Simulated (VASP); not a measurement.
# LiGeN (P-6m2) in VASP: relaxation of cell and atoms with PBE

Aim: the relaxation of cell and atoms of LiGeN with PBE.

Program: VASP 6.6.1. These are calculated values, not measurements. Logs are shortened: lines on timing, memory, paths and dates and some standing lists are left out, and cuts for length are marked.

## 1. The crystal as given

It takes space group P-6m2 (No. 187, hexagonal). The conventional cell has a = 3.698 Å, b = 3.698 Å, c = 3.690 Å, α = 90.00°, β = 90.00°, γ = 120.00°. Li (site symmetry -6m2) has 6 N at 2.82 Å and 6 Ge at 2.82 Å as nearest neighbours. Ge (site symmetry -6m2) is surrounded by 3 N at 2.13 Å. Around N (site symmetry -6m2) lie 3 Ge at 2.13 Å.

The cell was built by a generator and needn't be a form met in nature.

## 2. Relaxation of cell and atoms, PBE

INCAR reads:

```
  ALGO = Fast
  EDIFF = 1E-4
  EDIFFG = -0.08
  ENCUT = 520
  GGA = PE
  IBRION = 2
  ISIF = 3
  ISMEAR = 0
  LASPH = True
  LCHARG = False
  LREAL = False
  LWAVE = False
  NELM = 60
  NSW = 24
  PREC = Normal
  SIGMA = 0.15
```

KPOINTS reads:

```
k-points
0
Gamma
  5 5 4
```

POSCAR reads:

```
LiGeN
1.0
    3.6977315300      0.0000000000      0.0000000000
   -1.8488657700      3.2023294500      0.0000000000
    0.0000000000      0.0000000000      3.6895777400
Li Ge N
1 1 1
Direct
    0.0000000000      0.0000000000      0.0000000000
    0.3333333300      0.6666666700      0.5000000000
    0.6666666700      0.3333333300      0.5000000000
```

Potentials or basis: VASP PAW PBE potentials, release 64 (Li_sv, Ge_d, N).

The run is started by

```bash
cat potpaw_PBE.64/Li_sv/POTCAR potpaw_PBE.64/Ge_d/POTCAR potpaw_PBE.64/N/POTCAR > POTCAR
mpirun -np 1 vasp_std > vasp.out
```

OUTCAR:

```text
EDIFF = 1E-4
   EDIFFG = -0.08
   ENCUT = 520
   GGA = PE
   IBRION = 2
   ISIF = 3
   ISMEAR = 0
   LASPH = True
   LREAL = False
   NELM = 60
   NSW = 24
   PREC = Normal

 ion  position               nearest neighbor table
   1  0.000  0.000  0.000-
   2  0.333  0.667  0.500-   3 2.13   3 2.13   3 2.13
   3  0.667  0.333  0.500-   2 2.13   2 2.13   2 2.13

  LATTYP: Found a hexagonal cell.
 ALAT       =     3.6977315300
 C/A-ratio  =     0.9977949210

  Lattice vectors:

 A1 = (   3.6977315300,   0.0000000000,   0.0000000000)
 A2 = (  -1.8488657700,   3.2023294500,   0.0000000000)
 A3 = (   0.0000000000,   0.0000000000,   3.6895777400)

Analysis of symmetry for initial positions (statically):
=====================================================================
 Subroutine PRICEL returns:
 Original cell was already a primitive cell.

 Routine SETGRP: Setting up the symmetry group for a
 hexagonal supercell.

 Subroutine GETGRP returns: Found 12 space group operations
 (whereof 12 operations were pure point group operations)
 out of a pool of 24 trial point group operations.

The static configuration has the point symmetry D_3h.

Analysis of symmetry for dynamics (positions and initial velocities):
=====================================================================
 Subroutine PRICEL returns:
 Original cell was already a primitive cell.

 Routine SETGRP: Setting up the symmetry group for a
 hexagonal supercell.

 Subroutine GETGRP returns: Found 12 space group operations
 (whereof 12 operations were pure point group operations)
 out of a pool of 24 trial point group operations.

The dynamic configuration has the point symmetry D_3h.

 Subroutine INISYM returns: Found 12 space group operations
 (whereof 12 operations are pure point group operations),
 and found     1 'primitive' translations

----------------------------------------------------------------------------------------

                                     Primitive cell

  volume of cell :      43.6896

  direct lattice vectors                    reciprocal lattice vectors
     3.697731530  0.000000000  0.000000000     0.270436075  0.156136340  0.000000000
    -1.848865770  3.202329450  0.000000000     0.000000000  0.312272680  0.000000000
     0.000000000  0.000000000  3.689577740     0.000000000  0.000000000  0.271033725
[... 423 lines left out ...]
     0.000000000  0.000000000  3.689577740     0.000000000  0.000000000  0.271033725

 POSITION                                       TOTAL-FORCE (eV/Angst)
 -----------------------------------------------------------------------------------
      0.00000      0.00000      0.00000         0.000000     -0.000000      0.000000
     -0.00000      2.13489      1.84479         0.000000     -0.000000      0.000000
      1.84887      1.06744      1.84479        -0.000000      0.000000      0.000000
 -----------------------------------------------------------------------------------
    total drift:                               -0.000001      0.000001     -0.000000

  FREE ENERGIE OF THE ION-ELECTRON SYSTEM (eV)
  ---------------------------------------------------
  free  energy   TOTEN  =       -13.7915361267 eV

  energy  without entropy=      -13.7858114035  energy(sigma->0) =      -13.78867377

--------------------------------------- Ionic step        2  -------------------------------------------

 number of electron      22.0000033 magnetization

 Free energy of the ion-electron system (eV)
  ---------------------------------------------------
  ext. energy  EPLUGINS =         0.00000000
  ---------------------------------------------------
  free energy    TOTEN  =       -13.91380226 eV

  energy without entropy =      -13.91016405  energy(sigma->0) =      -13.91198315

 E-fermi :   5.1585     XC(G=0): -10.1610

 val. band max:        4.9647526691   @ k =   0.2000   0.2000   0.2500
 cond. band min:       5.3189046803   @ k =   0.4000   0.2000   0.0000
 fundamental gap:      0.3541520113
 Fermi energy:         5.1585082264

 k-point     1 :       0.0000    0.0000    0.0000
  band No.  band energies     occupation
      1     -41.9263      2.00000
      2     -19.9544      2.00000
      3     -19.9544      2.00000
      4     -19.9234      2.00000
      5     -19.8793      2.00000
      6     -19.8793      2.00000
      7     -11.2201      2.00000
      8       0.4796      2.00000
      9       1.3195      2.00000
     10       1.3195      2.00000
     11       1.3545      2.00000
     12       8.2821      0.00000
     13       8.2822      0.00000
     14       9.1026      0.00000
[... 239 lines left out ...]
      2     -19.9673      2.00000
      3     -19.9253      2.00000
      4     -19.8932      2.00000
      5     -19.8874      2.00000
      6     -19.8759      2.00000
      7      -9.5365      2.00000
      8      -4.1482      2.00000
      9      -1.0727      2.00000
     10       1.2878      2.00000
     11       3.1860      2.00000
     12       6.3702      0.00000
     13       9.3459      0.00000
     14       9.5186      0.00000
     15      11.8568      0.00000

------------------------ aborting loop because EDIFF is reached ----------------------------------------

  FORCE on cell =-STRESS in cart. coord.  units (eV):
  Direction    XX          YY          ZZ          XY          YZ          ZX
  --------------------------------------------------------------------------------------
  -------------------------------------------------------------------------------------
  Total       -0.1660619     -0.1660619     -0.0126468      0.0000000     -0.0000000      0.0000000
  in kB       -6.6679900     -6.6679900     -0.5078171      0.0000000     -0.0000000      0.0000000
  external PRESSURE =      -4.6145990 kB  Pullay stress =       0.0000000 kB

 VOLUME and BASIS-vectors are now :
 -----------------------------------------------------------------------------
  energy-cutoff  :      520.00
  volume of cell :       39.90
      direct lattice vectors                 reciprocal lattice vectors
     3.544751984  0.000000000 -0.000000000     0.282107184  0.162874659 -0.000000000
    -1.772375997  3.069845276 -0.000000000    -0.000000000  0.325749316  0.000000000
     0.000000000  0.000000000  3.666765898     0.000000000  0.000000000  0.272719892

 POSITION                                       TOTAL-FORCE (eV/Angst)
 -----------------------------------------------------------------------------------
     -1.77238      3.06985     -0.00000         0.000000     -0.000000      0.000000
     -0.00000      2.04656      1.83338         0.000000      0.000000      0.000000
      1.77238      1.02328      1.83338        -0.000000      0.000000     -0.000000
 -----------------------------------------------------------------------------------
    total drift:                                0.000001     -0.000001     -0.000000

  FREE ENERGIE OF THE ION-ELECTRON SYSTEM (eV)
  ---------------------------------------------------
  free  energy   TOTEN  =       -13.9138022553 eV

  energy  without entropy=      -13.9101640472  energy(sigma->0) =      -13.91198315

 reached required accuracy - stopping structural energy minimisation
```

OSZICAR:

```text
N       E                     dE             d eps       ncg     rms          rms(c)
DAV:   1     0.136498438647E+03    0.13650E+03   -0.11104E+04   478   0.313E+03
DAV:   2     0.445155884031E+00   -0.13605E+03   -0.13323E+03   541   0.532E+02
DAV:   3    -0.145403016766E+02   -0.14985E+02   -0.14890E+02   513   0.122E+02
[... 17 lines left out ...]
RMM:   6    -0.139131370009E+02   -0.10373E-02   -0.10100E-02   641   0.107E+00    0.702E-02
RMM:   7    -0.139134243330E+02   -0.28733E-03   -0.22298E-03   535   0.516E-01    0.290E-02
RMM:   8    -0.139136056918E+02   -0.18136E-03   -0.14836E-03   465   0.346E-01    0.804E-03
RMM:   9    -0.139137263574E+02   -0.12067E-03   -0.93916E-04   426   0.261E-01    0.740E-03
RMM:  10    -0.139138022553E+02   -0.75898E-04   -0.60649E-04   416   0.218E-01
   2 F= -.13913802E+02 E0= -.13911983E+02  d E =-.122266E+00
```

Run time: 11 s. Hardware: 1 thread of Intel Xeon Platinum 8259CL at 2.50GHz (Skylake/Cascade Lake), shared host; peak memory 0.14 GiB.

These settings aren't checked as converged: the numbers below hold their error.

What came out:

| Property | Result |
| --- | --- |
| Free energy | -13.9138 eV |
| Relaxed volume | 13.30 Å³/atom |
| Relaxed cell | a = 3.545 Å, b = 3.545 Å, c = 3.667 Å, α = 90.00°, β = 90.00°, γ = 120.00° |
| Space group after relaxing (to 0.05 Å) | P-6m2 (No. 187) |
| Energy gained by relaxing | 40.8 meV/atom |
| Ionic steps | 2 |
| Band gap on the k mesh | none (metal or under the smearing width) |

Caveat: the k mesh is coarse (spacing up to 0.43 Å⁻¹), so the values aren't converged; the cutoff is under 1.25 times the usual one of these potentials, so pressure, stress and relaxed cells hold a basis-set (Pulay) error.
